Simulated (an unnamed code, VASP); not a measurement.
**Cross-check of SrO between VASP and the unnamed code**

One calculation is typed for both programs; each brings its own data sets. How far apart do they land? The cell is taken from a series of runs on this material, whose earlier steps may have relaxed, scaled, displaced or heated it; both programs get it as it stands.

Main program and level: unnamed code; plane waves, with VASP 6.6.1 beside it; HSE06.

## Step 1: The structure

The structure is cubic, space group Fm-3m (No. 225). Conventional cell: a = 5.223 Å, b = 5.223 Å, c = 5.223 Å, α = 90.00°, β = 90.00°, γ = 90.00°. Nearest to Sr lie 6 O at 2.61 Å. O has 6 Sr at 2.61 Å nearest. Farther neighbours and most contacts between anions are not listed.

## Step 2: unnamed code: single point, HSE06

The unnamed code runs on its PAW soft_1 files.

With cell and atoms fixed, the geometry can't cause a difference; cores, projectors, grids and the points listed under the comparison can.

Input file input.yaml:

```yaml
crystal:
  lattice:
    - [0.0, 2.611504563, 2.611504563]
    - [2.611504563, 0.0, 2.611504563]
    - [2.611504563, 2.611504563, 0.0]
  atoms:
    - { symbol: Sr, position: [0.0, 0.0, 0.0] }
    - { symbol: O, position: [0.5, 0.5, 0.5] }
kpoints:
  mp_grid: { grid: [6, 6, 6] }
scf:
  occupations: { method: fermi_dirac, width: 0.02 }
hamiltonian:
  xc: hse06
  pseudopotentials: { kind: paw, paw: { folder: soft_1 } }
basis:
  ecutwfc: 600
output:
  forces: true
  stress: true
  write_density: true
  write_potential: true
  elf: true
  volumetric_format: npy
```

On the command line:

```bash
$ dft run input.yaml --threads 8 --pin off --max-ram 18432MiB --backend cpu --events-out ev --progress --plain --runs-dir out
```

Numbers of over 12 decimals in the logs are rounded to 6 here.

The log of the run:

```text
Warning: output.stress: scf.convergence.dr2_threshold = 1e-7 eV (the SCF's general default) is looser than the 2e-10 eV advised for a printed stress (1e-10 eV for each atom of the cell: 2). What an SCF threshold leaves in a stress goes as its square root, and in the free energy as the threshold itself, and one threshold admits the most on a small cell: [figures from the program's tests cut] Set scf.convergence.dr2_threshold to 2e-10 eV or tighter. The threshold is an SCF's pass mark: one that does not reach it within its budget of iterations ends unconverged, or closes short of it on a stop that the run arms, and scf.convergence.dr2_threshold's page says what that costs each kind of run
Warning: output.stress: scf.exx.energy_threshold = 1e-6 eV is looser than the 2e-8 eV advised for a stress under a hybrid functional (1e-8 eV for each atom of the cell: 2). Every SCF of the exchange loop can meet its threshold on dr2 while the loop round them stops early: no threshold on dr2 bounds what that leaves in the stress. Set scf.exx.energy_threshold to 2e-8 eV or tighter. The threshold is the loop's pass mark: a loop that does not reach it within its budget of cycles ends unconverged, and scf.exx.energy_threshold's page has the law
Engine: dft, aarch64-unknown-linux-gnu
Pseudopotentials: kind: paw
Pseudopotential: Sr, paw, valence charge 10, recommended cutoff 420 eV (normal), soft_1/Sr.paw
Pseudopotential: O, paw, valence charge 6, recommended cutoff 420 eV (normal), soft_1/O.paw
Functional definition: HSE06
  parameter a = 0.25
  parameter omega = 0.11/bohr
  exchange = pbe_x - a*pbe_x_sr(omega) + a*exact_x_sr(omega)
  correlation = pbe_c
Crystal: 2 atoms, lattice volume = 35.621 Å³
Basis set: ecut = 600 eV, 1243 PW (Γ), exchange–correlation on 60×60×60 points (8 copies of the dense FFT grid, shifted against one another)
Bands: 12, of which v1, the nominal top of the filled ones, is band 8 counted from 1 (7 counted from 0)
Symmetry: 48 space group operations
Space group: Fm-3m (ITA 225), of the structure as read, at distance tolerance 3.3e-5 Å
k-points: 16 of 216
Non-local potential: Sr, projectors of the file, l = 0: 3, l = 1: 2, l = 2: 2
Non-local potential: O, projectors of the file, l = 0: 2, l = 1: 2, l = 2: 1
PAW form: soft (Blöchl's): semilocal exchange-correlation on the pseudo side does not see the compensation charge
PAW frozen core: Sr, regenerated for the run's functional, and the local potential with it (the file was generated under x = pbe(κ = 0.804, μ = 0.219515), c = pbe(β = 0.066725))
PAW frozen core: O, regenerated for the run's functional, and the local potential with it (the file was generated under x = pbe(κ = 0.804, μ = 0.219515), c = pbe(β = 0.066725))
PAW one-centre angular grid: Sr, 110 points (default); XC on 64 Gauss nodes
PAW one-centre angular grid: O, 110 points (default); XC on 96 Gauss nodes
Initial density: superposition of atomic densities (chi_scale 0.1, normalization cell, long waves kept (reshape's long-wave potential 0.00 eV rms))
Initial wavefunctions: pseudopotential atomic-orbital guess
Functional: x = pbe(κ = 0.804, μ = 0.219515), c = pbe(β = 0.066725), warm-up for x = pbe(κ = 0.804, μ = 0.219515) + 0.25 (exact − pbe) at short range (hse, ω = 0.207870 Å⁻¹), c = pbe(β = 0.066725); HSE06 as pw.x's `hse` composes it (authors' and Libxc's form: `xc: wpbeh`)
SCF iter   1: F=—  HF=-4115.054886 eV  |F-HF|=—  |Δ(HF+E_count)|=         —  Δρ=8.81e-2  dr2=2.35e0  ethr=1.00e-1  ⟨swp⟩=6.5  Hψ=724  notcnv=0
preconditioner: auto → none  [insulator: Δε(μ)=1.978 eV  Ē_g=15.773 eV  σ=0.020 eV  W_gap=1.00  n_scr=8 (ndim 8)  ℏωp=23.3 eV  f_vac=0.000  D(μ)=0.00/eV (n_scr^D=0)]
iter 2 solved again at ethr=5.23e-4 eV; its pass at ethr=1.47e-2 eV (dr2=8.37e-2 eV) is discarded
SCF iter   2: F=—  HF=-4114.610049 eV  |F-HF|=—  |Δ(HF+E_count)|=   4.45e-1  Δρ=1.57e-2  dr2=7.80e-2  ethr=5.23e-4  ⟨swp⟩=4.9  Hψ=973  notcnv=0  defer=6
SCF iter   3: F=—  HF=-4114.642907 eV  |F-HF|=—  |Δ(HF+E_count)|=   3.29e-2  Δρ=6.59e-3  dr2=1.42e-2  ethr=4.87e-4  ⟨swp⟩=3.1  Hψ=414  notcnv=0  defer=4
SCF iter   4: F=—  HF=-4114.654480 eV  |F-HF|=—  |Δ(HF+E_count)|=   1.16e-2  Δρ=1.98e-3  dr2=1.85e-3  ethr=8.86e-5  ⟨swp⟩=3.9  Hψ=486  notcnv=0  defer=4
SCF iter   5: F=-4114.654520 eV  HF=-4114.654611 eV  |F-HF|=9.14e-5  |Δ(HF+E_count)|=   1.31e-4  Δρ=5.07e-4  dr2=1.34e-4  ethr=1.16e-5  ⟨swp⟩=3.8  Hψ=482  notcnv=0  defer=6
SCF 1 stopped early in 5 iterations: F = -4114.654520 eV  dr2 = 1.34e-4
  greatest PAW one-centre occupation: 0.987 electrons in one spin orbital (limit 2), on the Sr atom at site 0 (counted from 0), in its partial waves of l = 0
Initial density: handed on by an earlier stage of this run
Initial wavefunctions: those handed on with the density
Functional: x = pbe(κ = 0.804, μ = 0.219515) + 0.25 (exact − pbe) at short range (hse, ω = 0.207870 Å⁻¹), c = pbe(β = 0.066725); HSE06 as pw.x's `hse` composes it (authors' and Libxc's form: `xc: wpbeh`)
Exchange kernel: α = 0.2500, screened, ω = 0.2079 Å⁻¹, Wigner–Seitz truncation, v(0) = 1046.0479 eV·Å³, q-mesh 6×6×6, nearest image of the exchange supercell L = 22.16 Å, pair-density grid 18×18×18, without the augmentation charges, whose exchange is taken in its separable form by FFT convolution over the k-point mesh (sized by the pseudopotential files, 25×25×25 at the most), smooth part of the exact exchange by density-matrix convolution
Frozen-core exchange: fock
SCF iter   1: F=—  HF=-4116.993179 eV  |F-HF|=—  |Δ(HF+E_count)|=         —  Δρ=8.29e-3  dr2=4.16e-2  ethr=8.37e-6  ⟨swp⟩=6.4  Hψ=881  notcnv=0
preconditioner: auto → none  [insulator: Δε(μ)=4.974 eV  Ē_g=18.265 eV  σ=0.020 eV  W_gap=1.00  n_scr=8 (ndim 8)  ℏωp=23.3 eV  f_vac=0.000  D(μ)=0.00/eV (n_scr^D=0)]
SCF iter   2: F=—  HF=-4116.981852 eV  |F-HF|=—  |Δ(HF+E_count)|=   1.13e-2  Δρ=3.57e-3  dr2=2.90e-3  ethr=8.37e-6  ⟨swp⟩=4.9  Hψ=686  notcnv=0
SCF iter   3: F=—  HF=-4116.986308 eV  |F-HF|=—  |Δ(HF+E_count)|=   4.46e-3  Δρ=1.56e-3  dr2=5.94e-4  ethr=8.37e-6  ⟨swp⟩=4.0  Hψ=558  notcnv=0  defer=1
SCF iter   4: F=—  HF=-4116.986163 eV  |F-HF|=—  |Δ(HF+E_count)|=   1.46e-4  Δρ=1.60e-4  dr2=5.78e-6  ethr=3.34e-6  ⟨swp⟩=3.3  Hψ=407  notcnv=0
SCF iter   5: F=-4116.986162 eV  HF=-4116.986162 eV  |F-HF|=4.95e-7  |Δ(HF+E_count)|=   5.30e-7  Δρ=4.31e-5  dr2=2.41e-6  ethr=2.52e-8  ⟨swp⟩=4.3  Hψ=446  notcnv=0
SCF 2 stopped early in 5 iterations: F = -4116.986162 eV  dr2 = 2.41e-6
  greatest PAW one-centre occupation: 0.988 electrons in one spin orbital (limit 2), on the Sr atom at site 0 (counted from 0), in its partial waves of l = 0
hybrid outer 1: dexx = +5.669e-3 eV, tail = 1.12e-5 eV
Exchange kernel: α = 0.2500, screened, ω = 0.2079 Å⁻¹, Wigner–Seitz truncation, v(0) = 1046.0479 eV·Å³, q-mesh 6×6×6, nearest image of the exchange supercell L = 22.16 Å, pair-density grid 18×18×18, without the augmentation charges, whose exchange is taken in its separable form by FFT convolution over the k-point mesh (sized by the pseudopotential files, 25×25×25 at the most), smooth part of the exact exchange by density-matrix convolution
Frozen-core exchange: fock
SCF iter   1: F=—  HF=-4116.986194 eV  |F-HF|=—  |Δ(HF+E_count)|=         —  Δρ=1.29e-4  dr2=4.07e-6  ethr=3.50e-7  ⟨swp⟩=4.8  Hψ=532  notcnv=0
preconditioner: auto → none  [insulator: Δε(μ)=4.793 eV  Ē_g=18.212 eV  σ=0.020 eV  W_gap=1.00  n_scr=8 (ndim 8)  ℏωp=23.3 eV  f_vac=0.000  D(μ)=0.00/eV (n_scr^D=0)]
SCF iter   2: F=—  HF=-4116.986193 eV  |F-HF|=—  |Δ(HF+E_count)|=   9.18e-7  Δρ=3.48e-5  dr2=4.21e-7  ethr=2.53e-8  ⟨swp⟩=3.1  Hψ=345  notcnv=0
SCF iter   3: F=—  HF=-4116.986193 eV  |F-HF|=—  |Δ(HF+E_count)|=   5.90e-8  Δρ=3.23e-5  dr2=4.49e-7  ethr=2.46e-9  ⟨swp⟩=4.2  Hψ=426  notcnv=0
SCF iter   4: F=—  HF=-4116.986193 eV  |F-HF|=—  |Δ(HF+E_count)|=   8.95e-8  Δρ=1.57e-5  dr2=1.30e-7  ethr=2.46e-9  ⟨swp⟩=2.0  Hψ=320  notcnv=0
SCF iter   5: F=—  HF=-4116.986193 eV  |F-HF|=—  |Δ(HF+E_count)|=   2.02e-8  Δρ=2.31e-6  dr2=2.67e-8  ethr=6.41e-10  ⟨swp⟩=3.0  Hψ=364  notcnv=0
SCF iter   6: F=—  HF=-4116.986193 eV  |F-HF|=—  |Δ(HF+E_count)|=   3.45e-7  Δρ=1.54e-5  dr2=6.73e-8  ethr=1.05e-11  ⟨swp⟩=5.2  Hψ=753  notcnv=0  defer=1
SCF iter   7: F=-4116.986193 eV  HF=-4116.986193 eV  |F-HF|=1.32e-9  |Δ(HF+E_count)|=   1.68e-8  Δρ=2.21e-6  dr2=2.05e-9  ethr=1.05e-11  ⟨swp⟩=4.9  Hψ=523  notcnv=0
SCF 3 converged in 7 iterations: F = -4116.986193 eV  dr2 = 2.05e-9
  Residual-converged pass: ⟨swp⟩=2.8  Hψ=342  notcnv=0  max |occ|·‖R‖ = 2.4e-6 eV (tolerance 2.4e-6 eV)  dr2=2.04e-9  dr2_onsite=4.90e-11  max |Δocc| = 0.0e0
hybrid outer 2: dexx = +4.329e-7 eV, tail = 7.19e-9 eV, Δε = 5.78e-4 eV (about 1.45e-5 eV left of the loop's levels)
hybrid SCF converged: 2 outer / 12 inner (+5 warm-up), last move |dexx| = 4.33e-7 eV, tail = 7.19e-9 eV
Stability not checked: this state was not tested for a lower state beside it, because the functional holds exact exchange (a hybrid, or Hartree-Fock), whose exchange loop this test does not read (fock_operator; see scf.lower_state_search)
Free energy (F): -4116.986193 eV
Frozen-core exchange: fock
Harris-Foulkes:  -4116.986193 eV  (|F-HF|=1.32e-9)
Internal energy: -4116.986193 eV  (E = F + TS)
E sigma→0 (E₀):  -4116.986193 eV
Fermi energy:    8.802311 eV
--- Per-component energies (eV) ---
  E_band       = -94.382207
  E_kinetic    = 403.678684
  E_local      = -902.327987  (includes V_loc(G=0)·N_el)
  E_nonlocal   = 283.363872
  E_hartree    = 242.085898
  E_xc         = -198.910670
  E_vxc        = -198.866449  (∫ρ·V_xc dr)
  E_exx        = -42.816408  (= α·E_x^exact, valence–valence)
  E_paw        = -2861.859641  (= ΣΔE_a)
  E_vpaw       = -78.770079  (= ΣTr[D̂ρ^β])
  E_aug_tail   = 0.000185  (compensation charges beyond the density's cutoff)
  E_ewald      = -1039.801447
  E_core_change = -0.398679  (= ΣΔE_core)
  E_smearing   = -0.000000  (= −TS)
  E_closure    = 0.000000  (closes the sum)
  Σ components = -4116.986193   (vs F -4116.986193, Δ=9.09e-13)
--- Forces (eV/Å), atoms counted from 1 ---
  atom   1  Sr    -0.00000000     0.00000000    -0.00000000
  atom   2  O      0.00000000     0.00000000    -0.00000000
  max |Σ_I F_I| component: 1.79e-29 eV/Å
--- Stress (GPa, compression-positive) ---
       -3.405898      -0.000000      -0.000000
       -0.000000      -3.405898       0.000000
        0.000000       0.000000      -3.405898
  P = ⅓ Tr σ = -3.4059 GPa (-34.059 kbar)
--- Band table (eV; the first three rows and the last of 16) ---
  k-point 0: bands = ["-27.9807", "-10.0722", "-8.3885", "-8.3885", "-8.3885", "6.4044", "6.4044", "6.4044", "11.5376", "14.2031"]
  k-point 1: bands = ["-27.9507", "-10.4712", "-8.4058", "-8.4058", "-8.0589", "5.7130", "6.0996", "6.0996", "12.6805", "13.9529"]
  k-point 2: bands = ["-27.8898", "-11.0491", "-8.4400", "-8.4400", "-7.6206", "4.6836", "5.5628", "5.5628", "14.0865", "14.8455"]
  k-point 15: bands = ["-27.8228", "-10.4455", "-9.1420", "-8.8685", "-8.1353", "5.5248", "5.8728", "6.0437", "12.5462", "15.4699"]
  guard bands above this table: 2 of the run's 12 bands. The solve was not asked for them (output.publish_guard_bands: true or output.eigenvalues: true publishes all)
```

Together with a second run for the bands (not shown), it took 2 min on 8 threads of Arm Neoverse V1, shared host.

The run ends at a pressure of -3.41 GPa.

(Part 1 of 2 ends here.)

[Lines on the potential files, build, host, timing and source positions are cut from VASP's logs without a mark.]

[Logs are printed without paths, hosts, clocks, repeated set-up lines and the standing remarks that a program may print on its own settings, such as how far it seeks lower states.]

[Hosts, paths, dates, database ids (printed as entryN), source tags and the programs' standing remarks are cut or masked in the printed files.]

[VASP runs that did not converge can be left out without a line of their own.]
